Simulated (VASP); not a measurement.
## A VASP 6.6.1 single-point calculation on K$_{2}$Te

INCAR

```
PREC = Accurate
LWAVE = .FALSE.
ISYM = -1
IBRION = -1
EDIFF = 0.0001
LASPH = .TRUE.
ENCUT = 520
NBANDS = 19
LREAL = .FALSE.
SIGMA = 0.02
ISIF = 2
GGA = PE
ISMEAR = -1
NSW = 0
LCHARG = .FALSE.
NELM = 120
```

KPOINTS

```
KPOINTS created by Atomic Simulation Environment
0
Gamma
4 4 4
0 0 0
```

POSCAR

```
Te K
 1.0000000000000000
    -0.0000000000000000    4.0908734095071928    4.0908734095071928
     4.0908734095071928   -0.0000000000000000    4.0908734095071928
     4.0908734095071928    4.0908734095071928   -0.0000000000000000
 Te  K
   1   2
Cartesian
  0.0000000000000000  0.0000000000000000 -0.0000000000000000
  2.0454367047535964  2.0454367047535964  2.0454367047535964
  6.1363101142607892  6.1363101142607892  6.1363101142607892
```

The recommended PBE PAW datasets give the neutral cell 24 valence electrons.

Command

```
mpirun -np 1 vasp_std
```

OSZICAR

```
N       E                     dE             d eps       ncg     rms          rms(c)
DAV:   1     0.147143024567E+03    0.14714E+03   -0.10204E+04  2432   0.103E+03
DAV:   2     0.280101027196E+01   -0.14434E+03   -0.14103E+03  2651   0.285E+02
DAV:   3    -0.853413653091E+01   -0.11335E+02   -0.11295E+02  4332   0.623E+01
DAV:   4    -0.895192873249E+01   -0.41779E+00   -0.41753E+00  3433   0.104E+01
DAV:   5    -0.897250742115E+01   -0.20579E-01   -0.20578E-01  3691   0.159E+00    0.451E+00
DAV:   6    -0.839808743875E+01    0.57442E+00   -0.11283E+00  2626   0.280E+00    0.355E+00
DAV:   7    -0.830669702424E+01    0.91390E-01   -0.73582E-01  2855   0.224E+00    0.191E+00
DAV:   8    -0.832938762499E+01   -0.22691E-01   -0.10585E-01  2817   0.128E+00    0.389E-01
DAV:   9    -0.832849226817E+01    0.89536E-03   -0.19765E-02  3055   0.404E-01    0.182E-01
DAV:  10    -0.833142439417E+01   -0.29321E-02   -0.56669E-03  2759   0.236E-01    0.802E-02
DAV:  11    -0.833218542903E+01   -0.76103E-03   -0.29686E-03  2250   0.173E-01    0.240E-02
DAV:  12    -0.833226563308E+01   -0.80204E-04   -0.23004E-04  2753   0.499E-02
   1 F= -.83322656E+01 E0= -.83322656E+01  d E =-.175572E-10
```

From OUTCAR

```
k-points           NKPTS =     64   k-points in BZ     NKDIM =     64   number of bands    NBANDS=     19

   NELECT =      24.0000    total number of electrons

   dimension x,y,z NGX =    48 NGY =   48 NGZ =   48
   dimension x,y,z NGXF=    96 NGYF=   96 NGZF=   96

  energy-cutoff  :      520.00
  volume of cell :      136.92
      direct lattice vectors                 reciprocal lattice vectors
     0.000000000  4.090873410  4.090873410    -0.122223288  0.122223288  0.122223288
     4.090873410  0.000000000  4.090873410     0.122223288 -0.122223288  0.122223288
     4.090873410  4.090873410  0.000000000     0.122223288  0.122223288 -0.122223288

 k-points in reciprocal lattice and weights: KPOINTS created by Atomic Simulation Env
   0.00000000  0.00000000  0.00000000       0.016
   0.25000000  0.00000000  0.00000000       0.016
   0.50000000  0.00000000  0.00000000       0.016
  -0.25000000  0.00000000  0.00000000       0.016
   0.00000000  0.25000000  0.00000000       0.016
   0.25000000  0.25000000  0.00000000       0.016
   0.50000000  0.25000000  0.00000000       0.016
  -0.25000000  0.25000000  0.00000000       0.016
   ...

 E-fermi :   0.2937

 k-point     1 :       0.0000    0.0000    0.0000
  band No.  band energies     occupation
      1     -29.7596      2.00000
      2     -29.7346      2.00000
      3     -13.3054      2.00000
      4     -13.3054      2.00000
      5     -13.3054      2.00000
      6     -13.2021      2.00000
      7     -13.2021      2.00000
      8     -13.2021      2.00000
      9      -8.7088      2.00000
     10      -0.2447      2.00000
     11      -0.2447      2.00000
     12      -0.2447      2.00000
     13       1.9781      0.00000
     14       4.7886      0.00000
     15       4.7886      0.00000
     16       6.2894      0.00000
     17       6.2894      0.00000
     18       6.2894      0.00000
     19       6.8011      0.00000

 k-point     2 :       0.2500    0.0000    0.0000
  band No.  band energies     occupation
      1     -29.7558      2.00000
      2     -29.7381      2.00000
      3     -13.2985      2.00000
      4     -13.2917      2.00000
      5     -13.2917      2.00000
      6     -13.2303      2.00000
      7     -13.2184      2.00000
      8     -13.2184      2.00000
      9      -8.6462      2.00000
     10      -0.6584      2.00000
     11      -0.2184      2.00000
     12      -0.2184      2.00000
     13       2.9536      0.00000
     14       4.7628      0.00000
     15       4.7628      0.00000
     16       5.4759      0.00000
     17       6.0270      0.00000
     18       6.2470      0.00000
     19       6.2470      0.00000

 k-point     3 :       0.5000    0.0000    0.0000
  band No.  band energies     occupation
      1     -29.7469      2.00000
      2     -29.7469      2.00000
      3     -13.2874      2.00000
      4     -13.2621      2.00000
      5     -13.2590      2.00000
      6     -13.2590      2.00000
      7     -13.2537      2.00000
      8     -13.2537      2.00000
      9      -8.5842      2.00000
     10      -0.9046      2.00000
     11      -0.1929      2.00000
     12      -0.1929      2.00000
     13       3.7710      0.00000
     14       4.4415      0.00000
     15       4.7960      0.00000
     16       4.7960      0.00000
     17       6.4755      0.00000
     18       6.4759      0.00000
     19       6.6448      0.00000

 ...

  Total        0.2344688      0.2344552      0.2344728      0.0000324     -0.0000122     -0.0000707
  in kB        2.7435794      2.7434202      2.7436258      0.0003796     -0.0001432     -0.0008278
  external PRESSURE =       2.7435418 kB  Pullay stress =       0.0000000 kB

 POSITION                                       TOTAL-FORCE (eV/Angst)
 -----------------------------------------------------------------------------------
      0.00000      0.00000      0.00000         0.000011     -0.000003     -0.000002
      2.04544      2.04544      2.04544        -0.000012      0.000028     -0.000005
      6.13631      6.13631      6.13631         0.000001     -0.000025      0.000007
 -----------------------------------------------------------------------------------
    total drift:                                0.000011      0.000000     -0.000022

  FREE ENERGIE OF THE ION-ELECTRON SYSTEM (eV)
  ---------------------------------------------------
  free  energy   TOTEN  =        -8.3322656331 eV

  energy  without entropy=       -8.3322656331  energy(sigma->0) =       -8.33226563
```

It converged. Results: gap between bands v and c on the k mesh 2.17 eV; least direct gap on the k mesh 2.22 eV; pressure 0.3 GPa. Band v is the last that the valence electrons fill when counted band by band, and c is the next.

On sound settings PBE gives a gap of 2.18 eV on its mesh and a pressure of 0.3 GPa for the intended cell.

The run took about 3 min on one core of a shared host (Intel Xeon Platinum 8488C) and held 0.39 GiB at most.
